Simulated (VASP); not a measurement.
Level of theory: LDA (Ceperley-Alder, Perdew-Zunger), VASP's LDA PAW potentials (set 64) (plane waves; VASP).

VASP ran on this input.

**KPOINTS**
```
Automatic
0
gamma
 7 7 4
0 0 0
```

**POSCAR**
```
La2O3
1
    1.9415411617    -3.3628478501     0.0000000000
    1.9415411617     3.3628478501     0.0000000000
    0.0000000000     0.0000000000     5.9472379131
La O
2 3
Direct
  0.3333330000   0.6666670000   0.2438360648
  0.6666670000   0.3333330000   0.7561639352
  0.0000000000   0.0000000000   1.0000000000
  0.3333330000   0.6666670000   0.6464247534
  0.6666670000   0.3333330000   0.3535752466
```

### INCAR
```
# general
SYSTEM =La2O3
PREC   =Accurate
ENCUT  =620
LREAL  =.FALSE.
LASPH  =.TRUE.   # aspherical one-centre terms

# electronic loop
EDIFF  =1E-6
NELM   =100
ALGO   =Normal
LMAXMIX=6   # l cut-off of mixed one-centre charges

# smearing
ISMEAR =0   # Gaussian
SIGMA  =0.05

# ions
IBRION =2
NSW    =40   # most ionic steps
ISIF   =4   # ions and shape, fixed volume
EDIFFG =-0.005   # ionic stop

# output
LWAVE  =.FALSE.
LCHARG =.FALSE.
```

POTCAR, in this order: La O (LDA.64 set). Program: vasp_std.

The resulting files:

File OSZICAR:
```
       N       E                     dE             d eps       ncg     rms          rms(c)
DAV:   1     0.476249860505E+03    0.47625E+03   -0.17584E+04  1392   0.299E+03
DAV:   2     0.941537411598E+02   -0.38210E+03   -0.37627E+03  1952   0.419E+02
DAV:   3    -0.319811164012E+02   -0.12613E+03   -0.12396E+03  2488   0.230E+02
DAV:   4    -0.504113328243E+02   -0.18430E+02   -0.18422E+02  2336   0.956E+01
DAV:   5    -0.515054320989E+02   -0.10941E+01   -0.10938E+01  2544   0.274E+01    0.148E+01
DAV:   6    -0.461734494782E+02    0.53320E+01   -0.48951E+01  2056   0.440E+01    0.775E+00
DAV:   7    -0.460067756847E+02    0.16667E+00   -0.53178E+00  2544   0.248E+01    0.361E+00
DAV:   8    -0.459244676743E+02    0.82308E-01   -0.53993E-01  2288   0.637E+00    0.124E+00
DAV:   9    -0.459069194127E+02    0.17548E-01   -0.78536E-02  2416   0.242E+00    0.365E-01
DAV:  10    -0.459074088607E+02   -0.48945E-03   -0.26146E-02  2256   0.118E+00    0.179E-01
DAV:  11    -0.459075915936E+02   -0.18273E-03   -0.69360E-03  2496   0.691E-01    0.114E-01
DAV:  12    -0.459075289941E+02    0.62599E-04   -0.17683E-03  2432   0.287E-01    0.388E-02
DAV:  13    -0.459075269517E+02    0.20424E-05   -0.58109E-04  2320   0.168E-01    0.233E-02
DAV:  14    -0.459075185104E+02    0.84413E-05   -0.87796E-05  2456   0.915E-02    0.416E-03
DAV:  15    -0.459075190178E+02   -0.50747E-06   -0.46406E-06  1784   0.192E-02
   1 F= -.45907519E+02 E0= -.45907519E+02  d E =-.459075E+02
       N       E                     dE             d eps       ncg     rms          rms(c)
DAV:   1    -0.459075089232E+02    0.95871E-05   -0.64149E-03  1968   0.708E-01    0.179E-02
DAV:   2    -0.459075396265E+02   -0.30703E-04   -0.41285E-04  2216   0.220E-01    0.118E-02
DAV:   3    -0.459075379108E+02    0.17157E-05   -0.19261E-05  2232   0.449E-02    0.695E-03
DAV:   4    -0.459075366980E+02    0.12129E-05   -0.47284E-06  1656   0.220E-02    0.255E-03
DAV:   5    -0.459075366417E+02    0.56313E-07   -0.14284E-06  1224   0.208E-02
   2 F= -.45907537E+02 E0= -.45907537E+02  d E =-.176238E-04
       N       E                     dE             d eps       ncg     rms          rms(c)
DAV:   1    -0.459075296067E+02    0.70913E-05   -0.16083E-03  1920   0.354E-01    0.906E-03
DAV:   2    -0.459075378429E+02   -0.82361E-05   -0.10853E-04  2208   0.112E-01    0.593E-03
DAV:   3    -0.459075372625E+02    0.58037E-06   -0.30990E-06  1472   0.219E-02
   3 F= -.45907537E+02 E0= -.45907537E+02  d E =-.182447E-04
       N       E                     dE             d eps       ncg     rms          rms(c)
DAV:   1    -0.459075256610E+02    0.12182E-04   -0.37365E-03  1840   0.683E-01    0.215E-02
DAV:   2    -0.459075437238E+02   -0.18063E-04   -0.29892E-04  2160   0.198E-01    0.136E-02
DAV:   3    -0.459075390937E+02    0.46301E-05   -0.19672E-05  2344   0.493E-02    0.692E-03
DAV:   4    -0.459075377802E+02    0.13135E-05   -0.79551E-06  2224   0.250E-02    0.213E-03
DAV:   5    -0.459075377393E+02    0.40884E-07   -0.11461E-06  1024   0.114E-02
   4 F= -.45907538E+02 E0= -.45907538E+02  d E =-.476849E-06
```

OUTCAR:
```
------------------------ aborting loop because EDIFF is reached ----------------------------------------
  FORCE on cell =-STRESS in cart. coord.  units (eV):
  Direction    XX          YY          ZZ          XY          YZ          ZX
  --------------------------------------------------------------------------------------
  Total       -0.0674042     -0.0674042     -0.0919016     -0.0000000     -0.0000000      0.0000000
  in kB       -1.3905883     -1.3905882     -1.8959831     -0.0000000     -0.0000000      0.0000000
  external PRESSURE =      -1.5590532 kB  Pullay stress =       0.0000000 kB
  volume of cell :       77.66
      direct lattice vectors                 reciprocal lattice vectors
     1.941173297 -3.362210691  0.000000000     0.257576179 -0.148711680  0.000000000
     1.941173297  3.362210691 -0.000000000     0.257576179  0.148711680  0.000000000
    -0.000000000  0.000000000  5.949492202     0.000000000  0.000000000  0.168081572
 POSITION                                       TOTAL-FORCE (eV/Angst)
 -----------------------------------------------------------------------------------
      1.94117      1.12074      1.45099         0.000000     -0.000000     -0.001470
      1.94117     -1.12074      4.49850         0.000000      0.000000      0.001470
     -0.00000     -0.00000      5.94949         0.000000     -0.000000      0.000000
      1.94117      1.12074      3.84739        -0.000000     -0.000000     -0.002940
      1.94117     -1.12074      2.10210         0.000000      0.000000      0.002940
 -----------------------------------------------------------------------------------
    total drift:                                0.000000     -0.000000      0.000000
  FREE ENERGIE OF THE ION-ELECTRON SYSTEM (eV)
  ---------------------------------------------------
  free  energy   TOTEN  =       -45.9075377393 eV

  energy  without entropy=      -45.9075377393  energy(sigma->0) =      -45.90753774

 reached required accuracy - stopping structural energy minimisation
```
(Selected blocks of OUTCAR.)

File CONTCAR:
```
La2O3
   1.00000000000000
     1.9411732974162299   -3.3622106909727791    0.0000000000000000
     1.9411732974162299    3.3622106909727791   -0.0000000000000000
    -0.0000000000000000    0.0000000000000000    5.9494922021755174
  La              O
     2     3
Direct
     0.3333330000000032    0.6666669999999968    0.2438849096382811
     0.6666669999999968    0.3333330000000032    0.7561150903617189
     0.0000000000000000    0.0000000000000000    1.0000000000000000
     0.3333330000000032    0.6666669999999968    0.6466756355801998
     0.6666669999999968    0.3333330000000032    0.3533243644198003
```

File OUTCAR:
```
 val. band max:        6.1776387507   @ k =   0.2857   0.2857   0.5000

 cond. band min:      10.0079387579   @ k =   0.2857   0.2857   0.0000


 Fermi energy:         6.4183477097

 k-point     1 :       0.0000    0.0000    0.0000
  band No.  band energies     occupation
      1     -23.3064      2.00000
      2     -22.9742      2.00000
      3     -10.7160      2.00000
      4      -9.2719      2.00000
      5      -8.8499      2.00000
      6      -6.8032      2.00000
      7      -6.8031      2.00000
      8      -6.4991      2.00000
      9      -6.4991      2.00000
     10      -6.3425      2.00000
     11      -5.5716      2.00000
     12       3.5714      2.00000
     13       3.5714      2.00000
     14       3.8830      2.00000
     15       3.8830      2.00000
     16       4.0531      2.00000
     17       4.3639      2.00000
     18       5.7171      2.00000
     19       5.7171      2.00000
     20       6.0028      2.00000
     21      10.4761      0.00000
     22      10.6983      0.00000
     23      10.6984      0.00000
     24      11.5618      0.00000

 k-point     2 :       0.1429    0.0000    0.0000
  band No.  band energies     occupation
      1     -23.2626      2.00000
      2     -22.9581      2.00000
      3     -10.6942      2.00000
      4      -9.6836      2.00000
      5      -9.1699      2.00000
      6      -6.9028      2.00000
      7      -6.5266      2.00000
      8      -6.5055      2.00000
      9      -6.3967      2.00000
     10      -6.2912      2.00000
     11      -5.5230      2.00000
     12       3.5640      2.00000
     13       3.7785      2.00000
     14       3.8744      2.00000
     15       4.0385      2.00000
     16       4.1371      2.00000
     17       4.8977      2.00000
     18       5.4270      2.00000
     19       5.7192      2.00000
     20       5.9403      2.00000
     21      10.5878      0.00000
     22      10.7586      0.00000
     23      10.8665      0.00000
     24      11.5630      0.00000
...
```

The compound is La2O3 in the a-type structure. This run relaxes it. Symmetry was kept, so distortions that lower it aren't found.
